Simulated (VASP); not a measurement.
# TaV (Pm-3m) in VASP: vibrations by perturbation theory with PBE

Aim: the vibrations by perturbation theory of TaV with PBE.

Everything below comes from runs of VASP 6.6.1. Logs are shortened: lines on timing, memory, paths and dates and some standing lists are left out, and cuts for length are marked.

## 1. The cell of the first run

Symmetry: Pm-3m, No. 221, cubic system. Conventional cell: a = 3.171 Å, b = 3.171 Å, c = 3.171 Å, α = 90.00°, β = 90.00°, γ = 90.00°. Within 3.6 Å of Ta (site symmetry m-3m) lie 8 V at 2.75 Å and 6 Ta at 3.17 Å. V (site symmetry m-3m) has 8 Ta at 2.75 Å and 6 V at 3.17 Å within 3.6 Å.

## 2. Vibrations by perturbation theory, PBE

INCAR reads:

```
SYSTEM = TaV
ALGO = Fast
EDIFF = 1E-8
ENCUT = 520
GGA = PE
IBRION = 8
ISIF = 2
ISMEAR = 1
LASPH = .True.
LCHARG = .False.
LREAL = .False.
LWAVE = .False.
NELM = 60
NSW = 1
PREC = Accurate
SIGMA = 0.2
```

KPOINTS reads:

```
k-points
0
Gamma
  6 6 6
  0 0 0
```

POSCAR reads:

```
TaV
1.0
    3.1705025051      0.0000000000      0.0000000000
    0.0000000000      3.1705025051      0.0000000000
    0.0000000000      0.0000000000      3.1705025051
Ta V
1 1
Direct
    0.0000000000      0.0000000000      0.0000000000
    0.5000000000      0.5000000000      0.5000000000
```

Potentials or basis: VASP PAW PBE potentials, release 64 (Ta_pv, V_sv).

The run is started by

```sh
$ cat potpaw_PBE.64/Ta_pv/POTCAR potpaw_PBE.64/V_sv/POTCAR > POTCAR
$ mpirun -np 1 vasp_std > vasp.out
```

OUTCAR:

```text
SYSTEM = TaV
   EDIFF = 1E-8
   ENCUT = 520
   GGA = PE
   IBRION = 8
   ISIF = 2
   ISMEAR = 1
   LASPH = .True.
   LREAL = .False.
   NELM = 60
   NSW = 1
   PREC = Accurate

 ion  position               nearest neighbor table
   1  0.000  0.000  0.000-   2 2.75   2 2.75   2 2.75   2 2.75   2 2.75   2 2.75   2 2.75   2 2.75

   2  0.500  0.500  0.500-   1 2.75   1 2.75   1 2.75   1 2.75   1 2.75   1 2.75   1 2.75   1 2.75

  LATTYP: Found a simple cubic cell.
 ALAT       =     3.1705025051

  Lattice vectors:

 A1 = (   3.1705025051,   0.0000000000,   0.0000000000)
 A2 = (   0.0000000000,   3.1705025051,   0.0000000000)
 A3 = (   0.0000000000,   0.0000000000,   3.1705025051)

Analysis of symmetry for initial positions (statically):
=====================================================================
 Subroutine PRICEL returns:
 Original cell was already a primitive cell.

 Routine SETGRP: Setting up the symmetry group for a
 simple cubic supercell.

 Subroutine GETGRP returns: Found 48 space group operations
 (whereof 48 operations were pure point group operations)
 out of a pool of 48 trial point group operations.

The static configuration has the point symmetry O_h .

Analysis of symmetry for dynamics (positions and initial velocities):
=====================================================================
 Subroutine PRICEL returns:
 Original cell was already a primitive cell.

 Routine SETGRP: Setting up the symmetry group for a
 simple cubic supercell.

 Subroutine GETGRP returns: Found 48 space group operations
 (whereof 48 operations were pure point group operations)
 out of a pool of 48 trial point group operations.

The dynamic configuration has the point symmetry O_h .

 Subroutine INISYM returns: Found 48 space group operations
 (whereof 48 operations are pure point group operations),
 and found     1 'primitive' translations

----------------------------------------------------------------------------------------

                                     Primitive cell

  volume of cell :      31.8702

  direct lattice vectors                    reciprocal lattice vectors
     3.170502505  0.000000000  0.000000000     0.315407415  0.000000000  0.000000000
     0.000000000  3.170502505  0.000000000     0.000000000  0.315407415  0.000000000
     0.000000000  0.000000000  3.170502505     0.000000000  0.000000000  0.315407415

  length of vectors
     3.170502505  3.170502505  3.170502505     0.315407415  0.315407415  0.315407415

  position of ions in fractional coordinates (direct lattice)
     0.000000000  0.000000000  0.000000000
     0.500000000  0.500000000  0.500000000

  ion indices of the primitive-cell ions
   primitive index   ion index
                 1           1
                 2           2

----------------------------------------------------------------------------------------

 KPOINTS: k-points

Automatic generation of k-mesh.
 Grid dimensions read from file:
 generate k-points for:    6    6    6

 Generating k-lattice:

[... 72 lines left out ...]
   EFERMI_NEDOS =   21; number of points for ismear=-14 and -15
   IALGO  =     68    algorithm
   IMIX   =      4    mixing-type and parameters
     AMIX     =   0.40;   BMIX     =  1.00
     AMIX_MAG =   1.60;   BMIX_MAG =  1.00
  volume/ion in A,a.u.               =      15.94       107.54
  Fermi-wavevector in a.u.,A,eV,Ry     =   1.489420  2.814595 30.182777  2.218372
  Thomas-Fermi vector in A             =   2.602331
   LORBIT       =      0    0 simple, 1 ext, 2 COOP (PROOUT), +10 PAW based schemes
   GGA     = PE    functional components
   LHFCALC =     F    Hartree Fock is set to
   AEXX    =    0.0000 exact exchange contribution
   IVDW    =     0    specifies the selected vdW correction
   LEPSILON=     F    determine dielectric tensor
   LRPA    =     F    only Hartree local field effects (RPA)
 non-spin polarized calculation
 RMM-DIIS sequential band-by-band and
 Methfessel and Paxton  Order N= 1 SIGMA  =   0.20
  energy-cutoff  :      520.00
  volume of cell :       31.87
 maximum number of plane-waves:       912
 NGX is ok and might be reduce to    24
   NGX = 11   NGY = 11   NGZ = 11

--------------------------------------- Ionic step        1  -------------------------------------------

 number of electron      24.0000007 magnetization

 Free energy of the ion-electron system (eV)
  ---------------------------------------------------
  ext. energy  EPLUGINS =         0.00000000
  ---------------------------------------------------
  free energy    TOTEN  =       -20.73230519 eV

  energy without entropy =      -20.71732043  energy(sigma->0) =      -20.72731027

 E-fermi :   7.1828     XC(G=0): -12.6720

 val. band max:        7.1642862618   @ k =   0.5000   0.1667   0.1667
 cond. band min:       7.2233928634   @ k =   0.1667   0.1667   0.0000
 fundamental gap:      0.0591066016
 Fermi energy:         7.1827682743

 k-point     1 :       0.0000    0.0000    0.0000
  band No.  band energies     occupation
      1     -56.3356      2.00000
      2     -30.1789      2.00000
      3     -30.1789      2.00000
      4     -30.1789      2.00000
      5     -26.2388      2.00000
      6     -26.2388      2.00000
[... 359 lines left out ...]
      5     -26.5236      2.00000
      6     -26.5236      2.00000
[... 8 lines left out ...]
     15       9.6639     -0.00000
     16      12.9695      0.00000

------------------------ aborting loop because EDIFF is reached ----------------------------------------

  FORCE on cell =-STRESS in cart. coord.  units (eV):
  Direction    XX          YY          ZZ          XY          YZ          ZX
  --------------------------------------------------------------------------------------
  -------------------------------------------------------------------------------------
  Total       -0.0545385     -0.0545385     -0.0545385      0.0000000      0.0000000      0.0000000
  in kB       -2.7417599     -2.7417599     -2.7417599      0.0000000      0.0000000      0.0000000
  external PRESSURE =      -2.7417599 kB  Pullay stress =       0.0000000 kB

 VOLUME and BASIS-vectors are now :
 -----------------------------------------------------------------------------
  energy-cutoff  :      520.00
  volume of cell :       31.87
      direct lattice vectors                 reciprocal lattice vectors
     3.170502505  0.000000000  0.000000000     0.315407415  0.000000000  0.000000000
     0.000000000  3.170502505  0.000000000     0.000000000  0.315407415  0.000000000
     0.000000000  0.000000000  3.170502505     0.000000000  0.000000000  0.315407415

 POSITION                                       TOTAL-FORCE (eV/Angst)
 -----------------------------------------------------------------------------------
      0.00000      0.00000      0.00000         0.000000      0.000000      0.000000
      1.58525      1.58525      1.58525         0.000000      0.000000      0.000000
 -----------------------------------------------------------------------------------
    total drift:                                0.000000      0.000000     -0.000000

  FREE ENERGIE OF THE ION-ELECTRON SYSTEM (eV)
  ---------------------------------------------------
  free  energy   TOTEN  =       -20.7323051925 eV

  energy  without entropy=      -20.7173204284  energy(sigma->0) =      -20.72731027

[... ionic steps 2 to 3 ...]

--------------------------------------- Ionic step        4  -------------------------------------------

------------------------ aborting loop because EDIFF is reached ----------------------------------------

[... ionic steps 5 to 6 ...]

--------------------------------------- Ionic step        7  -------------------------------------------

 Free energy of the ion-electron system (eV)
  ---------------------------------------------------
  ---------------------------------------------------
  free energy    TOTEN  =        -0.98654273 eV

  energy without entropy =       -0.98654280

------------------------ aborting loop because EDIFF is reached ----------------------------------------

 INTERNAL STRAIN TENSOR  FOR ION    2  DIRECTION 1   (eV/Angst):
 -----------------------------------------------------------------------------
     0.04117 -0.00000  0.00000
     0.00000  0.00099  0.00000
    -0.00000  0.00000  0.00099

 INTERNAL STRAIN TENSOR FOR ION    2 for displacements in x,y,z  (eV/Angst):
          X           Y           Z          XY          YZ          ZX
  --------------------------------------------------------------------------------
  x     0.00000     0.00000     0.00000     0.00000     0.00000     0.00000
  y     0.00000     0.00000     0.00000     0.00000     0.00000     0.00000
  z     0.00000     0.00000     0.00000     0.00000     0.00000     0.00000

 SECOND DERIVATIVES (NOT SYMMETRIZED)
 ------------------------------------
               1X          1Y          1Z          2X          2Y          2Z
  1X    -7.361377    0.000000    0.000000    7.361377   -0.000000   -0.000000
  1Y     0.000000   -7.361377    0.000000   -0.000000    7.361377   -0.000000
  1Z     0.000000    0.000000   -7.361377   -0.000000   -0.000000    7.361377
  2X     7.378328   -0.000000   -0.000000   -7.378328    0.000000    0.000000
  2Y    -0.000000    7.378328   -0.000000    0.000000   -7.378328    0.000000
  2Z    -0.000000   -0.000000    7.378328    0.000000    0.000000   -7.378328

 Eigenvectors and eigenvalues of the dynamical matrix
 ----------------------------------------------------

   1 f  =    6.733635 THz    42.308676 2PiTHz  224.609885 cm-1    27.848064 meV
             X         Y         Z           dx          dy          dz
      0.000000  0.000000  0.000000     0.468278   -0.000000    0.000000
      1.585251  1.585251  1.585251    -0.883581    0.000000    0.000000
[... 21 lines left out ...]
   6 f/i=    0.003204 THz     0.020132 2PiTHz    0.106877 cm-1     0.013251 meV
             X         Y         Z           dx          dy          dz
      0.000000  0.000000  0.000000    -0.883581    0.000000    0.000000
      1.585251  1.585251  1.585251    -0.468278   -0.000000    0.000000

--------------------------------------------------------------------------------------------------------

 ELASTIC MODULI CONTR FROM IONIC RELAXATION (kBar)
 Direction    XX          YY          ZZ          XY          YZ          ZX
 --------------------------------------------------------------------------------
 XX           0.0000      0.0000      0.0000      0.0000      0.0000      0.0000
 YY           0.0000      0.0000      0.0000      0.0000      0.0000      0.0000
 ZZ           0.0000      0.0000      0.0000      0.0000      0.0000      0.0000
 XY           0.0000      0.0000      0.0000      0.0000      0.0000      0.0000
 YZ           0.0000      0.0000      0.0000      0.0000      0.0000      0.0000
 ZX           0.0000      0.0000      0.0000      0.0000      0.0000      0.0000
 --------------------------------------------------------------------------------
```

It took 86 s on 1 thread of AMD EPYC 7R13 (Zen 3), shared host; peak memory 0.16 GiB.

Results:

```
Highest phonon frequency at Γ : 225 cm⁻¹
```

Phonon frequencies in cm⁻¹ (negative: imaginary):
| q point | frequencies |
| --- | --- |
| (0.000, 0.000, 0.000) | 0 0 0 225 225 225 |

Caveat: spin-orbit coupling is left out, which moves the levels of the heavy elements.
